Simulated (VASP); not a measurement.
OSZICAR of a VASP run on Ho (hcp):

File OSZICAR:
```
       N       E                     dE             d eps       ncg     rms          rms(c)
DAV:   1     0.595270707036E+02    0.59527E+02   -0.76211E+03  3795   0.108E+03
DAV:   2    -0.533133248318E+01   -0.64858E+02   -0.63593E+02  4731   0.462E+02
DAV:   3    -0.883613716782E+01   -0.35048E+01   -0.33228E+01  5454   0.757E+01
DAV:   4    -0.899673666552E+01   -0.16060E+00   -0.15167E+00  5522   0.104E+01
DAV:   5    -0.900102890408E+01   -0.42922E-02   -0.42599E-02  5342   0.176E+00    0.240E+01
DAV:   6    -0.900257220546E+01   -0.15433E-02   -0.25145E-02  5376   0.208E+00    0.143E+01
DAV:   7    -0.901146595124E+01   -0.88937E-02   -0.45579E-02  5147   0.289E+00    0.292E-01
DAV:   8    -0.901120294666E+01    0.26300E-03   -0.27542E-03  4768   0.569E-01    0.629E-02
DAV:   9    -0.901121976995E+01   -0.16823E-04   -0.20567E-04  5402   0.166E-01    0.325E-02
DAV:  10    -0.901121343873E+01    0.63312E-05   -0.27211E-05  5389   0.549E-02    0.410E-02
DAV:  11    -0.901121414086E+01   -0.70213E-06   -0.20428E-06  3492   0.163E-02
   1 F= -.90112141E+01 E0= -.90109794E+01  d E =-.901121E+01
       N       E                     dE             d eps       ncg     rms          rms(c)
DAV:   1    -0.901149801453E+01   -0.28458E-03   -0.38533E-01  4796   0.134E+01    0.165E-01
DAV:   2    -0.901498352385E+01   -0.34855E-02   -0.35816E-02  4786   0.173E+00    0.553E-02
DAV:   3    -0.901503122706E+01   -0.47703E-04   -0.74822E-04  5189   0.306E-01    0.489E-02
DAV:   4    -0.901502180655E+01    0.94205E-05   -0.32272E-05  5466   0.116E-01    0.280E-02
DAV:   5    -0.901502088312E+01    0.92343E-06   -0.16359E-05  5195   0.902E-02    0.290E-03
DAV:   6    -0.901502061724E+01    0.26588E-06   -0.85409E-07  2524   0.208E-02
   2 F= -.90150206E+01 E0= -.90149519E+01  d E =-.380648E-02
       N       E                     dE             d eps       ncg     rms          rms(c)
DAV:   1    -0.899116042237E+01    0.23860E-01   -0.34702E+00  4744   0.402E+01    0.497E-01
DAV:   2    -0.902235738965E+01   -0.31197E-01   -0.32060E-01  4778   0.515E+00    0.156E-01
DAV:   3    -0.902279465697E+01   -0.43727E-03   -0.67980E-03  5215   0.917E-01    0.139E-01
DAV:   4    -0.902270883246E+01    0.85825E-04   -0.26841E-04  5481   0.338E-01    0.809E-02
DAV:   5    -0.902269803525E+01    0.10797E-04   -0.13620E-04  5312   0.258E-01    0.817E-03
DAV:   6    -0.902269744243E+01    0.59282E-06   -0.92361E-06  5049   0.459E-02
   3 F= -.90226974E+01 E0= -.90230411E+01  d E =-.114833E-01
       N       E                     dE             d eps       ncg     rms          rms(c)
DAV:   1    -0.889572232737E+01    0.12698E+00   -0.13893E+01  4752   0.800E+01    0.973E-01
DAV:   2    -0.901999047258E+01   -0.12427E+00   -0.12775E+00  4845   0.102E+01    0.310E-01
DAV:   3    -0.902142566198E+01   -0.14352E-02   -0.24219E-02  5170   0.180E+00    0.274E-01
DAV:   4    -0.902108517106E+01    0.34049E-03   -0.10814E-03  5478   0.646E-01    0.165E-01
DAV:   5    -0.902101808792E+01    0.67083E-04   -0.46322E-04  5332   0.467E-01    0.317E-02
DAV:   6    -0.902102320189E+01   -0.51140E-05   -0.25174E-05  4506   0.444E-02    0.136E-02
DAV:   7    -0.902102277414E+01    0.42776E-06   -0.82498E-07  2794   0.174E-02
   4 F= -.90210228E+01 E0= -.90212259E+01  d E =-.980863E-02
       N       E                     dE             d eps       ncg     rms          rms(c)
DAV:   1    -0.898418737303E+01    0.36836E-01   -0.44791E+00  4749   0.456E+01    0.560E-01
DAV:   2    -0.902439051964E+01   -0.40203E-01   -0.41244E-01  4799   0.586E+00    0.175E-01
DAV:   3    -0.902484255400E+01   -0.45203E-03   -0.77129E-03  5270   0.102E+00    0.156E-01
DAV:   4    -0.902473387031E+01    0.10868E-03   -0.30243E-04  5507   0.369E-01    0.907E-02
DAV:   5    -0.902471957851E+01    0.14292E-04   -0.18037E-04  5302   0.298E-01    0.885E-03
DAV:   6    -0.902471903762E+01    0.54089E-06   -0.12318E-05  5161   0.522E-02    0.858E-03
DAV:   7    -0.902471878393E+01    0.25369E-06   -0.28242E-07  2359   0.126E-02
   5 F= -.90247188E+01 E0= -.90251910E+01  d E =-.135046E-01
```

Problem. Which electronic solver shows in the log?

Solution. It is blocked Davidson (ALGO = Normal, or the opening steps of other solvers). The INCAR had ALGO = Normal.

Problem. Can the final energy be trusted as converged?

Solution. Self-consistency was reached. It stopped with EDIFF = 1E-6, NELM = 100, NSW = 40 and EDIFFG = -0.01 after 5 ionic steps (PBE GGA, plane waves, VASP's PBE PAW potentials (set 64)). The 4f electrons are frozen in the core of the lanthanide potential, so the 4f levels and their magnetism are missing.

The compound is Ho in the hcp structure. In the starting cell atoms are displaced from their ideal sites. This run relaxes the ions in a fixed cell. Symmetry was kept, so distortions that lower it aren't found.
